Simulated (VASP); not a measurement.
# Lu3Sc (Pm-3m) in VASP: further runs

Lu3Sc is run at these levels: LDA; tasks: single point, relaxation of volume and atoms at fixed shape.

All numbers are computed with VASP 6.6.1; they aren't measurements. Logs are shortened: lines on timing, memory, paths and dates and some standing lists are left out, and cuts for length are marked.

### 1 The cell of the first run

The structure is cubic, space group Pm-3m (No. 221). The conventional cell has a = 4.620 Å, b = 4.620 Å, c = 4.620 Å, α = 90.00°, β = 90.00°, γ = 90.00°. Lu (site symmetry 4/mmm) has 8 Lu at 3.27 Å and 4 Sc at 3.27 Å within 4.3 Å. Within 4.3 Å of Sc (site symmetry m-3m) lie 12 Lu at 3.27 Å.

### 2 Single point, LDA

Input file INCAR:

```
SYSTEM = Lu3Sc
PREC = Accurate
ENCUT = 520
EDIFF = 1E-6
ISMEAR = -1
SIGMA = 0.05
LREAL = .FALSE.
LASPH = .TRUE.
NELM = 60
ALGO = Normal
ISIF = 2
LWAVE = .FALSE.
LCHARG = .FALSE.
GGA = CA
NBANDS = 51
```

Input file KPOINTS:

```
regular mesh
0
G
  5 5 5
  0 0 0
```

Input file POSCAR:

```
Lu3Sc
1.0
    4.6201315687      0.0000000000      0.0000000000
    0.0000000000      4.6201315687      0.0000000000
    0.0000000000      0.0000000000      4.6201315687
Lu Sc
3 1
Direct
    0.0000000000      0.0000000000      0.0000000000
    0.0000000000      0.5000000000      0.5000000000
    0.5000000000      0.0000000000      0.5000000000
    0.5000000000      0.5000000000      0.0000000000
```

Potentials or basis: VASP PAW PBE potentials, release 64 (Lu, Sc_sv).

Started as:

```
$ cat potpaw_PBE.64/Lu/POTCAR potpaw_PBE.64/Sc_sv/POTCAR > POTCAR
$ mpirun -np 1 vasp_std > vasp.out
```

OUTCAR:

```text
SYSTEM = Lu3Sc
   PREC = Accurate
   ENCUT = 520
   EDIFF = 1E-6
   ISMEAR = -1
   LREAL = .FALSE.
   LASPH = .TRUE.
   NELM = 60
   ISIF = 2
   GGA = CA

 ion  position               nearest neighbor table
   1  0.000  0.000  0.000-   2 3.27   3 3.27   4 3.27   2 3.27   3 3.27   2 3.27   4 3.27   2 3.27
                             3 3.27   4 3.27   3 3.27   4 3.27
   2  0.000  0.500  0.500-   1 3.27   3 3.27   4 3.27   1 3.27   4 3.27   1 3.27   3 3.27   1 3.27
                             3 3.27   4 3.27   4 3.27   3 3.27
   3  0.500  0.000  0.500-   1 3.27   2 3.27   4 3.27   1 3.27   4 3.27   2 3.27   4 3.27   4 3.27
                             1 3.27   2 3.27   1 3.27   2 3.27
   4  0.500  0.500  0.000-   1 3.27   2 3.27   3 3.27   2 3.27   3 3.27   1 3.27   3 3.27   3 3.27
                             1 3.27   2 3.27   2 3.27   1 3.27

  LATTYP: Found a simple cubic cell.
 ALAT       =     4.6201315687

  Lattice vectors:

 A1 = (   4.6201315687,   0.0000000000,   0.0000000000)
 A2 = (   0.0000000000,   4.6201315687,   0.0000000000)
 A3 = (   0.0000000000,   0.0000000000,   4.6201315687)

Analysis of symmetry for initial positions (statically):
=====================================================================
 Subroutine PRICEL returns:
 Original cell was already a primitive cell.

 Routine SETGRP: Setting up the symmetry group for a
 simple cubic supercell.

 Subroutine GETGRP returns: Found 48 space group operations
 (whereof 16 operations were pure point group operations)
 out of a pool of 48 trial point group operations.

The static configuration has the point symmetry D_4h.
 The point group associated with its full space group is O_h .

Analysis of symmetry for dynamics (positions and initial velocities):
=====================================================================
 Subroutine PRICEL returns:
 Original cell was already a primitive cell.

 Routine SETGRP: Setting up the symmetry group for a
 simple cubic supercell.

 Subroutine GETGRP returns: Found 48 space group operations
 (whereof 16 operations were pure point group operations)
 out of a pool of 48 trial point group operations.

The dynamic configuration has the point symmetry D_4h.
 The point group associated with its full space group is O_h .

 Subroutine INISYM returns: Found 48 space group operations
 (whereof 16 operations are pure point group operations),
 and found     1 'primitive' translations

----------------------------------------------------------------------------------------

                                     Primitive cell

  volume of cell :      98.6196

  direct lattice vectors                    reciprocal lattice vectors
     4.620131569  0.000000000  0.000000000     0.216444053  0.000000000  0.000000000
     0.000000000  4.620131569  0.000000000     0.000000000  0.216444053  0.000000000
     0.000000000  0.000000000  4.620131569     0.000000000  0.000000000  0.216444053

  length of vectors
     4.620131569  4.620131569  4.620131569     0.216444053  0.216444053  0.216444053

  position of ions in fractional coordinates (direct lattice)
     0.000000000  0.000000000  0.000000000
     0.000000000  0.500000000  0.500000000
     0.500000000  0.000000000  0.500000000
     0.500000000  0.500000000  0.000000000

  ion indices of the primitive-cell ions
   primitive index   ion index
                 1           1
                 2           2
                 3           3
                 4           4

----------------------------------------------------------------------------------------

 KPOINTS: regular mesh

Automatic generation of k-mesh.
 Grid dimensions read from file:
 generate k-points for:    5    5    5

 Generating k-lattice:

  Cartesian coordinates                     Fractional coordinates (reciprocal lattice)
     0.043288811  0.000000000  0.000000000     0.200000000  0.000000000  0.000000000
     0.000000000  0.043288811  0.000000000     0.000000000  0.200000000  0.000000000
     0.000000000  0.000000000  0.043288811     0.000000000  0.000000000  0.200000000

  Length of vectors
     0.043288811  0.043288811  0.043288811

  Shift w.r.t. Gamma in fractional coordinates (k-lattice)
     0.000000000  0.000000000  0.000000000

 Subroutine IBZKPT returns following result:
 ===========================================

 Found     10 irreducible k-points:

 Following reciprocal coordinates:
            Coordinates               Weight
  0.000000  0.000000  0.000000      1.000000
  0.200000  0.000000  0.000000      6.000000
  0.400000  0.000000  0.000000      6.000000
  0.200000  0.200000  0.000000     12.000000
  0.400000  0.200000  0.000000     24.000000
  0.400000  0.400000  0.000000     12.000000
  0.200000  0.200000  0.200000      8.000000
  0.400000  0.200000  0.200000     24.000000
  0.400000  0.400000  0.200000     24.000000
  0.400000  0.400000  0.400000      8.000000
   k-points           NKPTS =     10   k-points in BZ     NKDIM =     10   number of bands    NBANDS=     51
   number of dos      NEDOS =    301   number of ions     NIONS =      4
   total plane-waves  NPLWV =  46656
   dimension x,y,z NGX =    36 NGY =   36 NGZ =   36
   dimension x,y,z NGXF=    72 NGYF=   72 NGZF=   72
   ions per type =               3   1
   NGX,Y,Z   is equivalent  to a cutoff of  12.95, 12.95, 12.95 a.u.
   NGXF,Y,Z  is equivalent  to a cutoff of  25.91, 25.91, 25.91 a.u.
 SYSTEM =  Lu3Sc
   PREC   = accura    normal or accurate (medium, high low for compatibility)
   ISTART =      0    job   : 0-new  1-cont  2-samecut
   ICHARG =      2    charge: 1-file 2-atom 10-const
   ISPIN  =      1    spin polarized calculation?
   LNONCOLLINEAR =      F non collinear calculations
   LSORBIT =      F    spin-orbit coupling
   LASPH  =      T    aspherical Exc in radial PAW
   ENCUT  =  520.0 eV  38.22 Ry    6.18 a.u.   8.59  8.59  8.59*2*pi/ulx,y,z
   NELM   =     60;   NELMIN=  2; NELMDL= -5     # of ELM steps
   EDIFF  = 0.1E-05   stopping-criterion for ELM
   LREAL  =      F    real-space projection
   EDIFFG = 0.1E-04   stopping-criterion for IOM
   NSW    =      0    number of steps for IOM
   IBRION =     -1    ionic relax: 0-MD 1-quasi-New 2-CG
   NFREE  =      0    steps in history (QN), initial steepest desc. (CG)
   ISIF   =      2    stress and relaxation
   ISYM   =      2    0-nonsym 1-usesym 2-fastsym
   POTIM  = 0.5000    time-step for ionic-motion
   TEBEG  =    0.0;   TEEND  =   0.0 temperature during run
   PSTRESS=    0.0 pullay stress
   NELECT =      86.0000    total number of electrons
   NUPDOWN=      -1.0000    fix difference up-down
   EMIN   =  10.00;   EMAX   =-10.00  energy-range for DOS
   EFERMI =   0.00;   METHOD = LEGACY
   ISMEAR =    -1;   SIGMA  =   0.05  broadening in eV -4-tet -1-fermi 0-gaus
   EFERMI_NEDOS =   21; number of points for ismear=-14 and -15
   IALGO  =     38    algorithm
   IMIX   =      4    mixing-type and parameters
     AMIX     =   0.40;   BMIX     =  1.00
     AMIX_MAG =   1.60;   BMIX_MAG =  1.00
  volume/ion in A,a.u.               =      24.65       166.38
  Fermi-wavevector in a.u.,A,eV,Ry     =   1.564060  2.955644 33.283694  2.446283
  Thomas-Fermi vector in A             =   2.666739
   LORBIT       =      0    0 simple, 1 ext, 2 COOP (PROOUT), +10 PAW based schemes
   GGA     = CA    functional components
   LHFCALC =     F    Hartree Fock is set to
   AEXX    =    0.0000 exact exchange contribution
   IVDW    =     0    specifies the selected vdW correction
   LEPSILON=     F    determine dielectric tensor
   LRPA    =     F    only Hartree local field effects (RPA)
 non-spin polarized calculation
  energy-cutoff  :      520.00
  volume of cell :       98.62
 maximum number of plane-waves:      2674
 NGX is ok and might be reduce to    36
   NGX = 17   NGY = 17   NGZ = 17

 number of electron      86.0000031 magnetization

 Free energy of the ion-electron system (eV)
  ---------------------------------------------------
  ext. energy  EPLUGINS =         0.00000000
  ---------------------------------------------------
  free energy    TOTEN  =       -22.20939069 eV

  energy without entropy =      -22.15073924  energy(sigma->0) =      -22.18006496

 E-fermi :   2.8529     XC(G=0): -11.4108

 val. band max:        2.8370185354   @ k =   0.4000   0.2000   0.2000
 cond. band min:       2.9874427199   @ k =   0.4000   0.4000   0.0000
 fundamental gap:      0.1504241845
 Fermi energy:         2.8529018243

 k-point     1 :       0.0000    0.0000    0.0000
  band No.  band energies     occupation
      1     -52.7348      2.00000
      2     -52.6690      2.00000
      3     -52.6690      2.00000
      4     -45.7912      2.00000
      5     -24.8293      2.00000
      6     -24.8293      2.00000
[... 43 lines left out ...]
     50       5.4703      0.00000
     51       6.7211      0.00000

 k-point     2 :       0.2000    0.0000    0.0000
  band No.  band energies     occupation
      1     -52.7293      2.00000
      2     -52.6745      2.00000
      3     -52.6690      2.00000
      4     -45.7912      2.00000
      5     -24.8223      2.00000
      6     -24.8223      2.00000
[... 43 lines left out ...]
     50       5.1434      0.00000
     51       6.3808      0.00000

 k-point     3 :       0.4000    0.0000    0.0000
  band No.  band energies     occupation
      1     -52.7164      2.00000
      2     -52.6873      2.00000
      3     -52.6689      2.00000
      4     -45.7913      2.00000
      5     -24.8108      2.00000
      6     -24.8108      2.00000
[... 43 lines left out ...]
     50       5.7275      0.00000
     51       5.7328      0.00000

 k-point     4 :       0.2000    0.2000    0.0000
  band No.  band energies     occupation
      1     -52.7242      2.00000
      2     -52.6766      2.00000
      3     -52.6720      2.00000
      4     -45.7912      2.00000
      5     -24.8255      2.00000
      6     -24.8159      2.00000
[... 43 lines left out ...]
     50       5.2157      0.00000
     51       6.1991      0.00000

 k-point     5 :       0.4000    0.2000    0.0000
  band No.  band energies     occupation
      1     -52.7121      2.00000
      2     -52.6874      2.00000
      3     -52.6730      2.00000
      4     -45.7913      2.00000
      5     -24.8174      2.00000
      6     -24.8062      2.00000
[... 43 lines left out ...]
     50       5.7308      0.00000
     51       5.7957      0.00000

 k-point     6 :       0.4000    0.4000    0.0000
  band No.  band energies     occupation
      1     -52.7015      2.00000
      2     -52.6887      2.00000
      3     -52.6822      2.00000
      4     -45.7912      2.00000
      5     -24.8226      2.00000
      6     -24.8163      2.00000
[... 43 lines left out ...]
     50       5.1923      0.00000
     51       6.1457      0.00000

 k-point     7 :       0.2000    0.2000    0.2000
  band No.  band energies     occupation
      1     -52.7196      2.00000
      2     -52.6765      2.00000
      3     -52.6765      2.00000
      4     -45.7912      2.00000
      5     -24.8248      2.00000
      6     -24.8248      2.00000
[... 43 lines left out ...]
     50       5.1789      0.00000
     51       6.2237      0.00000

 k-point     8 :       0.4000    0.2000    0.2000
  band No.  band energies     occupation
      1     -52.7085      2.00000
      2     -52.6874      2.00000
      3     -52.6764      2.00000
      4     -45.7912      2.00000
      5     -24.8239      2.00000
      6     -24.8206      2.00000
[... 43 lines left out ...]
     50       5.3212      0.00000
     51       5.6735      0.00000

 k-point     9 :       0.4000    0.4000    0.2000
  band No.  band energies     occupation
      1     -52.6996      2.00000
      2     -52.6886      2.00000
      3     -52.6840      2.00000
      4     -45.7912      2.00000
      5     -24.8318      2.00000
      6     -24.8298      2.00000
[... 43 lines left out ...]
     50       4.9782      0.00000
     51       5.3355      0.00000

 k-point    10 :       0.4000    0.4000    0.4000
  band No.  band energies     occupation
      1     -52.6949      2.00000
      2     -52.6886      2.00000
      3     -52.6886      2.00000
      4     -45.7911      2.00000
      5     -24.8468      2.00000
      6     -24.8468      2.00000
[... 43 lines left out ...]
     50       4.8442      0.00000
     51       4.9353      0.00000

------------------------ aborting loop because EDIFF is reached ----------------------------------------

  FORCE on cell =-STRESS in cart. coord.  units (eV):
  Direction    XX          YY          ZZ          XY          YZ          ZX
  --------------------------------------------------------------------------------------
  -------------------------------------------------------------------------------------
  Total       -0.0886260     -0.0886260     -0.0886260      0.0000000      0.0000000     -0.0000000
  in kB       -1.4398219     -1.4398219     -1.4398219      0.0000000      0.0000000     -0.0000000
  external PRESSURE =      -1.4398219 kB  Pullay stress =       0.0000000 kB

 VOLUME and BASIS-vectors are now :
 -----------------------------------------------------------------------------
  energy-cutoff  :      520.00
  volume of cell :       98.62
      direct lattice vectors                 reciprocal lattice vectors
     4.620131569  0.000000000  0.000000000     0.216444053  0.000000000  0.000000000
     0.000000000  4.620131569  0.000000000     0.000000000  0.216444053  0.000000000
     0.000000000  0.000000000  4.620131569     0.000000000  0.000000000  0.216444053

 POSITION                                       TOTAL-FORCE (eV/Angst)
 -----------------------------------------------------------------------------------
      0.00000      0.00000      0.00000         0.000000      0.000000      0.000000
      0.00000      2.31007      2.31007         0.000000      0.000000      0.000000
      2.31007      0.00000      2.31007         0.000000      0.000000      0.000000
      2.31007      2.31007      0.00000         0.000000      0.000000      0.000000
 -----------------------------------------------------------------------------------
    total drift:                                0.000000      0.000000      0.000000

  FREE ENERGIE OF THE ION-ELECTRON SYSTEM (eV)
  ---------------------------------------------------
  free  energy   TOTEN  =       -22.2093906853 eV

  energy  without entropy=      -22.1507392359  energy(sigma->0) =      -22.18006496
```

It took 2 min on 1 thread of AMD EPYC 7R13, shared host; peak memory 0.17 GiB.

What came out:

- Free energy: -22.2094 eV
- Pressure: -0.1 GPa
- Band gap on the k mesh: zero (band 43 reaches 3.30 eV, above the bottom of band 44 at 1.78 eV)

Caveat: the PAW data sets were made with another functional, which shifts forces and pressure a little; spin-orbit coupling is left out, which moves the levels of the heavy elements.

(Continued in part 2 of 2.)
